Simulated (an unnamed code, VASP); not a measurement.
# Al31O46 (amorphous Al2O3) in two plane-wave programs, part 2 of 2

Wanted: the spread between two codes on one cell, functional and k mesh. Of the first pair: The structure shown is the start of the unnamed-code relaxation below; VASP solves that cell, so the two are compared at the walk's first step.

VASP 6.6.1 and the unnamed code.

So far. Step 3 (VASP: single point, PBE, start cell, pair 1): The run ends at a pressure of -0.89 GPa, with forces up to 0.66 eV/Å.

## (6) VASP: single point, PBE, relaxed atoms in a fixed cell, pair 2

Level of this step: PBE, zero-moment start; plane waves and PAW (Al, O) (VASP).

The same cell, functional, mesh and smearing now go to VASP, with its own data sets.

Contents of INCAR:

```
SYSTEM = Al31O46
PREC = Accurate
ENCUT = 520
EDIFF = 1E-06
NELM = 200
ISMEAR = -1
SIGMA = 0.025
LREAL = Auto
ALGO = Normal
GGA = PE
NBANDS = 476
ISPIN = 2
MAGMOM = -0 0 -0 -0 -0 0 -0 -0 -0 -0 -0 -0 0 0 -0 -0 -0 0 -0 -0 0 -0 -0 -0 -0 0 -0 0 -0 0 -0 -0 0 0 -0 -0 0 0 0 -0 -0 -0 -0 0 -0 0 -0 0 -0 -0 -0 -0 -0 0 0 -0 -0 -0 -0 -0 0 -0 0 0 -0 0 -0 0 0 -0 -0 -0 -0 0 -0 0 0 -0 -0 0 0 0 0 -0 -0 -0 0 0 -0 0 -0 -0 -0 0 0 -0 0 0 -0 0 0 0 -0 0 0 0 0 -0 0 0 0 -0 0 0 -0 -0 0 -0 0 0 0 -0 0 -0 -0 0 -0 0 0 0 0 0 -0 -0 0 -0 -0 -0 -0 0 -0 0 0 0 0 0 0 0 0 0 -0 0 0 0
LORBIT = 11
LWAVE = .FALSE.
LCHARG = .FALSE.
ISIF = 2
LASPH = .TRUE.
GGA_COMPAT = .FALSE.
```

Contents of POSCAR:

```
Al31O46
1.0
   12.2588000000      0.0000000000      0.0000000000
    0.0000000000     12.2588000000      0.0000000000
    0.0000000000      0.0000000000     12.2588000000
Al O
62 92
Direct
    0.9291800000      0.9988900000      0.3694500000
    0.3998800000      0.7789200000      0.8958300000
[... 2 atom lines left out ...]
    0.2367300000      0.6279400000      0.0174600000
[... 4 atom lines left out ...]
    0.8413300000      0.5990900000      0.7709300000
[... 1 atom line left out ...]
    0.9863400000      0.5836500000      0.9901500000
[... 1 atom line left out ...]
    0.0867400000      0.2413100000      0.6432100000
[... 2 atom lines left out ...]
    0.0696800000      0.4631500000      0.7882700000
    0.3264200000      0.2120800000      0.6613400000
[... 5 atom lines left out ...]
    0.5165400000      0.3362400000      0.6535800000
[... 2 atom lines left out ...]
    0.1332500000      0.8515400000      0.7022000000
[... 1 atom line left out ...]
    0.2413900000      0.3689100000      0.2089400000
    0.2572800000      0.6090900000      0.7753800000
[... 6 atom lines left out ...]
    0.4165800000      0.5071900000      0.1335000000
    0.5352200000      0.3330100000      0.9666400000
[... 7 atom lines left out ...]
    0.2827200000      0.4020100000      0.9220900000
[... 4 atom lines left out ...]
    0.1288800000      0.0958800000      0.8009200000
[... 1 atom line left out ...]
    0.1709000000      0.1587200000      0.0065700000
    0.0529800000      0.3519600000      0.0433000000
    0.2798500000      0.4758800000      0.5996200000
[... 3 atom lines left out ...]
    0.0585700000      0.6524200000      0.6434000000
[... 1 atom line left out ...]
    0.4907000000      0.5892100000      0.6197800000
[... 2 atom lines left out ...]
    0.3559200000      0.5834900000      0.6663900000
[... 7 atom lines left out ...]
    0.1975700000      0.2155700000      0.7309200000
    0.0180000000      0.4487000000      0.9344100000
[... 8 atom lines left out ...]
    0.1175500000      0.2663200000      0.5061700000
[... 4 atom lines left out ...]
    0.0454900000      0.1285400000      0.9178400000
[... 3 atom lines left out ...]
    0.8658300000      0.6157900000      0.9202700000
    0.5528400000      0.4797500000      0.6891400000
    0.0090500000      0.3494200000      0.7044100000
[... 2 atom lines left out ...]
    0.1815600000      0.3066400000      0.9804500000
[... 4 atom lines left out ...]
    0.9869700000      0.5811600000      0.7532000000
    0.3006700000      0.4947200000      0.0444200000
[... 3 atom lines left out ...]
    0.1064700000      0.4313800000      0.1614200000
[... 1 atom line left out ...]
    0.1581900000      0.5145200000      0.6690200000
[... 1 atom line left out ...]
    0.2762900000      0.7011700000      0.1356600000
[... 7 atom lines left out ...]
    0.1353800000      0.7037200000      0.5125000000
[... 5 atom lines left out ...]
    0.2511100000      0.5194100000      0.4630400000
[... 1 atom line left out ...]
    0.3534800000      0.3547700000      0.6245800000
[... 8 atom lines left out ...]
    0.1723300000      0.7170500000      0.7320200000
[... 3 atom lines left out ...]
    0.2543800000      0.1069400000      0.8991700000
[... 2 atom lines left out ...]
    0.9774300000      0.5818300000      0.5273800000
    0.5192100000      0.4167100000      0.0901400000
[... 3 atom lines left out ...]
    0.3172000000      0.6611900000      0.9002600000
    0.1042900000      0.6554900000      0.9897500000
[... 1 atom line left out ...]
    0.4317800000      0.7929400000      0.7591900000
    0.4169300000      0.3606600000      0.8932500000
[... 2 atom lines left out ...]
    0.6612200000      0.0756600000      0.7511000000
```

Contents of KPOINTS:

```
Automatic mesh
0
Gamma
1 1 1
0 0 0
```

PAW data sets: Al and O (PBE family, release 64).

Command:

```bash
export OMP_NUM_THREADS=3
mpirun -np 1 vasp_gam
```

Log:

```text
[... set-up lines as in an earlier step ...]
 entering main loop
       N       E                     dE             d eps       ncg     rms          rms(c)
DAV:   1     0.634247611130E+04    0.63425E+04   -0.42663E+05  1928   0.151E+03
DAV:   2    -0.691776085374E+03   -0.70343E+04   -0.67843E+04  2352   0.359E+02
DAV:   3    -0.128142749900E+04   -0.58965E+03   -0.58529E+03  2240   0.109E+02
DAV:   4    -0.129337360012E+04   -0.11946E+02   -0.11892E+02  2240   0.170E+01
[...]
DAV:  18    -0.112821119961E+04    0.11432E-05   -0.23695E-05  2176   0.902E-03    0.953E-03
DAV:  19    -0.112821120076E+04   -0.11554E-05   -0.93519E-06  2128   0.647E-03    0.424E-03
DAV:  20    -0.112821120118E+04   -0.41371E-06   -0.18950E-06  1560   0.385E-03
   1 F= -.11282112E+04 E0= -.11282112E+04  d E =-.280031E-11  mag=     0.0000
```

From OUTCAR (step 6):

```text
 magnetization (x)
# of ion       s       p       d       tot
------------------------------------------
    1       -0.000   0.000   0.000   0.000
    2       -0.000  -0.000   0.000  -0.000
    3       -0.000   0.000   0.000   0.000
    4        0.000   0.000   0.000   0.000
    5       -0.000  -0.000   0.000  -0.000
    6        0.000   0.000   0.000   0.000
    7       -0.000  -0.000   0.000  -0.000
    8       -0.000  -0.000   0.000  -0.000
    9        0.000   0.000   0.000   0.000
   10       -0.000   0.000   0.000   0.000
   11       -0.000   0.000   0.000  -0.000
   12       -0.000  -0.000   0.000  -0.000
   13       -0.000  -0.000   0.000  -0.000
[...]
--------------------------------------------------
tot         -0.000  -0.000   0.000  -0.000

[... 1 part as in an earlier step ...]
```

The run ends at a pressure of -0.96 GPa, with forces up to 0.046 eV/Å.

## (7) Differences

Both answers:

| quantity | unnamed code | VASP | difference |
| --- | --- | --- | --- |
| gap on the k mesh (eV) | 2.002 | 2.006 | -0.004 |

The largest component of a force difference here is 49 meV/Å. A gap on the mesh is an upper bound, since the band edges may lie between its points.

## (8) Results

| Quantity | Value |
| --- | --- |
| r.m.s. force difference (single point, PBE, start cell, pair 1) | 9.7 meV/Å |
| difference in gap on the k mesh (single point, PBE, relaxed atoms in a fixed cell, pair 2) | -0.0037 eV |
| r.m.s. force difference (single point, PBE, relaxed atoms in a fixed cell, pair 2) | 9.5 meV/Å |

The r.m.s. force difference is 9.7 meV/Å (single point, PBE, start cell, pair 1), within the 12 meV/Å picked in this series as the mark of a large difference. How closely two codes agree says nothing of how well the functional describes the real material.

[Lines on the potential files, build, host, timing and source positions are cut from VASP's logs without a mark.]

[Logs are printed without paths, hosts, clocks, repeated set-up lines and the standing remarks that a program may print on its own settings, such as how far it seeks lower states.]

[Hosts, paths, dates, database ids (printed as entryN), source tags and the programs' standing remarks are cut or masked in the printed files.]

[VASP runs that did not converge can be left out without a line of their own.]
